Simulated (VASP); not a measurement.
OSZICAR of a VASP run on HfGe2 (space group Cmcm):

**OSZICAR**
```
       N       E                     dE             d eps       ncg     rms          rms(c)
DAV:   1     0.851200648718E+03    0.85120E+03   -0.24366E+04  4600   0.309E+03
DAV:   2     0.118853683288E+03   -0.73235E+03   -0.71090E+03  3780   0.856E+02
DAV:   3    -0.341961995628E+02   -0.15305E+03   -0.14782E+03  4034   0.230E+02
DAV:   4    -0.481199334623E+02   -0.13924E+02   -0.13547E+02  4542   0.725E+01
DAV:   5    -0.485961543790E+02   -0.47622E+00   -0.47213E+00  4408   0.133E+01    0.655E+01
DAV:   6    -0.471281104573E+02    0.14680E+01   -0.44473E+00  5648   0.832E+00    0.405E+01
DAV:   7    -0.469801665386E+02    0.14794E+00   -0.97397E-01  4504   0.668E+00    0.201E+01
DAV:   8    -0.469859248432E+02   -0.57583E-02   -0.17997E-01  4800   0.311E+00    0.228E+00
DAV:   9    -0.469651488338E+02    0.20776E-01   -0.68033E-02  4936   0.461E+00    0.660E-01
DAV:  10    -0.469657889011E+02   -0.64007E-03   -0.23201E-02  4680   0.132E+00    0.239E-01
DAV:  11    -0.469656046798E+02    0.18422E-03   -0.94042E-04  4920   0.224E-01    0.789E-02
DAV:  12    -0.469655986688E+02    0.60110E-05   -0.16138E-04  4608   0.921E-02    0.511E-02
DAV:  13    -0.469655977189E+02    0.94993E-06   -0.81546E-06  4368   0.242E-02
   1 F= -.46965598E+02 E0= -.46896801E+02  d E =-.137593E+00  mag=    -0.0000     0.0000     0.0000
```

### Question
Which electronic solver shows in the log?

### Answer
It is blocked Davidson (ALGO = Normal, or the opening steps of other solvers). The INCAR had ALGO = Normal.

### Question
How was spin treated?

### Answer
With non-collinear spinors: mag has three components.

### Question
Can the final energy be trusted as converged?

### Answer
The calculation finished and met its thresholds. It stopped with EDIFF = 1E-6, NELM = 100 (LDA (Ceperley-Alder, Perdew-Zunger) with spin-orbit coupling, plane waves, VASP's LDA PAW potentials (set 64)).

The structure comes from a measured HfGe2 entry of the Crystallography Open Database, whose conditions weren't checked. The cell was not relaxed at this level. The k-mesh is coarse (spacing up to 0.42 per Å, 2π included), so the numbers may not be converged in it. The run is one of a series of settings (GGA_COMPAT = .FALSE., LNONCOLLINEAR = .TRUE., LSORBIT = .TRUE., MAGMOM = 0.0 0.0 0.0 0.0 0.0 0.0 0.0 0.0 0.0 0.0 0.0 0.0 0.0 0.0 0.0 0.0 0.0 0.0, program vasp_ncl against the base run), some of them coarse on purpose.
